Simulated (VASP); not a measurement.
VASP input:

INCAR:
```
SYSTEM = PrN
PREC = Accurate
ENCUT = 520
EDIFF = 1E-6
NELM = 100
ALGO = Normal
LREAL = .FALSE.
LASPH = .TRUE.
ISMEAR = 1
SIGMA = 0.1
GGA = PE
LMAXMIX = 6
LWAVE = .FALSE.
LCHARG = .FALSE.
ISIF = 2
IBRION = 0
NSW = 3
TEBEG = 300
```

**KPOINTS**
```
Automatic mesh
0
Gamma
9 9 9
0 0 0
```

**POSCAR**
```
PrN
1
    0.0000000000     2.6066250000     2.6066250000
    2.6066250000     0.0000000000     2.6066250000
    2.6066250000     2.6066250000     0.0000000000
Pr N
1 1
Direct
  0.5000000000   0.5000000000   0.5000000000
  0.0000000000   0.0000000000   0.0000000000
```

POTCAR, in this order: Pr_3 N (PBE.64 set). Program: vasp_std.

The run wrote:

Problem. Read the log: what went wrong, and how is it fixed?

Solution. The cause: molecular dynamics (IBRION = 0) was asked for without POTIM. VASP stops with an error: Fatal error! IBRION=0, but no entry for POTIM on file INCAR. MUST be specified! ----> I REFUSE TO CONTINUE WITH THIS SICK JOB ... BYE!!! <---- To mend it, set POTIM to the time step in fs (1 to 2 fs suits most solids). The plain static run on this cell (PBE GGA, plane waves, VASP's PBE PAW potentials (set 64)) converges, and its OSZICAR ends with
```
   1 F= -.15648009E+02 E0= -.15647931E+02  d E =-.231922E-03
```

The structure comes from a computed database's PrN entry (Fm-3m); how it stands against other phases isn't given here. The cell was not relaxed at this level. The 4f electrons are frozen in the core of the lanthanide potential, so 4f levels, which can set the real gap, and their magnetism are missing.
